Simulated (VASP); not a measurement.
Set up this calculation in VASP 6.6.1, as the native input.

- Task: single point
- Functional: PBE
- Dispersion: D3(BJ)
- Potentials or basis: VASP PAW PBE potentials, release 64 (Sn_d, S, Se, H)
- Cutoff: 520 eV
- k mesh: 9 × 9 × 1
- Occupations: gaussian, width 0.05 eV
- Spin: collinear spin, typed start
- Starting moments: [0.0, 0.0, 0.0, 1.0] μB
- Dipole correction: yes
- Further INCAR settings: ALGO = Fast; EDIFF = 1e-07; NBANDS = 26

The structure of SnHSeS lies in POSCAR:

```
SnHSeS
1.0
    3.6702597540      0.0000000000      0.0000000000
   -1.8351298770      3.1785381854      0.0000000000
    0.0000000000      0.0000000000     20.3330043968
Sn S Se H
1 1 1 1
Direct
    0.0000000000      0.0000000000      0.2826327887
    0.3333333333      0.6666666667      0.3606453947
    0.3333333333      0.6666666667      0.1967244939
    1.1111111111     -0.1111111111      0.4349088912
```

The cell was built by a generator and needn't be a form met in nature.

The cell isn't the ideal one: H at 7/9 of the long diagonal of the hexagonal surface cell, 1.51 Å above the top plane.

The input as run:

INCAR

```
PREC     = Accurate       # precision mode
ENCUT    = 520            # plane-wave cutoff, eV
EDIFF    = 1E-7           # SCF threshold, eV
ISMEAR   = 0              # smearing method
SIGMA    = 0.05           # smearing width, eV
LREAL    = F              # projectors in reciprocal space
LASPH    = T              # aspherical terms in the spheres
NELM     = 150            # most SCF steps
ALGO     = Fast           # electronic algorithm
ISIF     = 2              # what is computed and relaxed
LWAVE    = F              # write WAVECAR
LCHARG   = T              # write CHGCAR
ISPIN    = 2              # spin polarisation
MAGMOM   = 0 0 0 1        # initial moments
LORBIT   = 11             # projections on sites
LDIPOL   = T            
IDIPOL   = 3            
DIPOL    = 0.5 0.5 0.319
GGA      = PE             # functional
IVDW     = 12             # dispersion correction
LELF     = T              # ELF
LVHAR    = T            
LVACPOTAV= T            
NBANDS   = 26             # bands
```

KPOINTS

```
regular mesh
0
Gamma
  9 9 1
```

Potentials or basis: VASP PAW PBE potentials, release 64 (Sn_d, S, Se, H).

The run is started by

```bash
$ cat potpaw_PBE.64/Sn_d/POTCAR potpaw_PBE.64/S/POTCAR potpaw_PBE.64/Se/POTCAR potpaw_PBE.64/H/POTCAR > POTCAR
$ mpirun -np 1 vasp_std > vasp.out
```

It gave:

- Largest force: 2.723 eV/Å
- Band gap on the k mesh: none (metal or under the smearing width)
- Net moment: 0.27 μB per cell
- Site moments: Sn +0.02; S +0.02; Se +0.02; H +0.08 μB
- Valence electrons inside the program's atomic spheres: Sn 12.18; S 3.62; Se 3.80; H 0.37
- Dispersion energy per atom: -0.207 eV
- Work function of the upper face: 5.22 eV
- Work function of the lower face: 5.30 eV

It took 7.5 min on 1 thread of AMD EPYC 9R45 96-Core Processor (Zen 5), on a shared host, peak memory 0.59 GiB.
